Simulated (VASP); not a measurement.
A hop in Li (bcc): Li into a Li vacancy, in a supercell of 53 atoms. Nudged elastic band with 3 images between relaxed ends, without a climbing image, so the barrier is a lower bound. All values below come from PBE GGA, VASP's PBE PAW potentials (set 64) (plane waves; VASP 6.6.1). Numerical set-up: PREC = Normal, LREAL = Auto, ISYM = 0, 400 eV cut-off, 2×2×2 Monkhorst-Pack mesh, first-order Methfessel-Paxton smearing of 0.10 eV, potentials Li.

First end (POSCAR):

```
Li53
1.0
    10.311430    0.000000    0.000000
     0.000000   10.311430    0.000000
     0.000000    0.000000   10.311430
Li
53
Direct
     0.000141    0.999952    0.999561
     0.331012    0.000704    0.999434
     0.669401    0.000604    0.000024
     0.999799    0.330969    0.000402
     0.999333    0.000434    0.331413
     0.168273    0.167752    0.169529
     0.331074    0.330123    0.000947
     0.330987    0.999104    0.331970
     0.500388    0.165822    0.167530
     0.669066    0.330682    0.000590
     0.669864    0.998227    0.330641
     0.831150    0.168534    0.168149
     0.000376    0.668040    0.000078
     0.999464    0.330888    0.330529
     0.167324    0.499696    0.167123
     0.330749    0.669344    0.000132
     0.999506    0.000391    0.669040
     0.166760    0.167024    0.499798
     0.343173    0.342068    0.342316
     0.499766    0.500309    0.154309
     0.668290    0.669358    0.999781
     0.330917    0.000425    0.668890
     0.501284    0.152933    0.499774
     0.657317    0.342553    0.342671
     0.832898    0.500574    0.166870
     0.669502    0.999613    0.669697
     0.832731    0.167020    0.499818
     0.000406    0.669116    0.330846
     0.168227    0.831783    0.168150
     0.999915    0.331096    0.669134
     0.153852    0.499519    0.499677
     0.342601    0.657730    0.343138
     0.500022    0.832864    0.166936
     0.168456    0.168785    0.831405
     0.342942    0.342248    0.656622
     0.657145    0.657013    0.343591
     0.832142    0.830700    0.168400
     0.499873    0.167030    0.832806
     0.657748    0.342566    0.658226
     0.846461    0.500232    0.500552
     0.831914    0.168808    0.831931
     0.000801    0.668465    0.669716
     0.166127    0.833245    0.500244
     0.167598    0.499157    0.833516
     0.343455    0.656084    0.657469
     0.500371    0.845528    0.500712
     0.499840    0.499482    0.846430
     0.658076    0.657792    0.658412
     0.833614    0.832578    0.500886
     0.833205    0.499650    0.832774
     0.168893    0.832049    0.831302
     0.499339    0.833563    0.833343
     0.832178    0.831213    0.832493
```

Last end:

```
Li53
1.0
    10.311430    0.000000    0.000000
     0.000000   10.311430    0.000000
     0.000000    0.000000   10.311430
Li
53
Direct
     0.001749    1.001888    1.001918
     0.333026    0.000936    1.000109
     0.665597    0.001937    0.002088
     1.000261    0.332979    0.000615
     0.999959    0.000562    0.333553
     0.175481    0.175286    0.176660
     0.333731    0.332361   -0.012106
     0.333894    0.986850    0.334183
     0.491289    0.175109    0.176261
     0.666674    0.333154    0.000458
     0.666939    0.998665    0.333412
     0.832735    0.164498    0.164309
     0.002148    0.664304    0.002045
     0.986658    0.333523    0.333056
     0.176187    0.490650    0.175878
     0.333588    0.666490    0.000298
     1.001480    0.002265    0.664795
     0.176250    0.176043    0.490203
     0.491272    0.491883    0.491572
     0.490532    0.490683    0.176577
     0.664152    0.664874    1.001156
     0.333490    0.000441    0.666478
     0.492073    0.175314    0.491106
     0.679046    0.333786    0.333595
     0.833153    0.502927    0.164228
     0.665301    1.001399    0.665294
     0.833045    0.164226    0.502081
     0.000644    0.666166    0.333536
     0.164102    0.833644    0.164136
     1.000274    0.333575    0.666500
     0.175772    0.490147    0.490726
     0.333267    0.680000    0.333322
     0.502753    0.833257    0.163957
     0.164009    0.164282    0.833519
     0.333579    0.332751    0.678973
     0.666784    0.666496    0.333548
     0.833827    0.832241    0.164767
     0.502552    0.163704    0.833312
     0.666552    0.333349    0.667021
     0.833456    0.502529    0.503112
     0.833865    0.164735    0.833729
     0.002553    0.664172    0.665098
     0.163791    0.833143    0.502681
     0.164709    0.501748    0.833802
     0.333362    0.665559    0.666849
     0.502532    0.832704    0.502921
     0.501951    0.501465    0.833307
     0.664755    0.664688    0.665302
     0.833765    0.832722    0.502734
     0.833492    0.501964    0.832961
     0.164764    0.833895    0.833277
     0.501687    0.833346    0.833565
     0.833907    0.832791    0.833911
```

### Question
Predict the energy profile and the barrier.

### Answer

| image | path length (Å) | E − E(first end) (eV) |
|---|---|---|
| 0 | 0.00 | 0.000 |
| 1 | 0.77 | 0.012 |
| 2 | 1.54 | 0.030 |
| 3 | 2.31 | 0.013 |
| 4 | 3.08 | 0.000 |
The highest image is number 2 (counting the first end as 0), 1.54 Å along the path. The barrier is 0.03 eV forward and 0.03 eV back; the ends differ by 0.00 eV.

The cell is a supercell with a defect, built from Li (bcc): Li into a Li vacancy. The run is not spin-polarised, so no state with unpaired spins was tried.
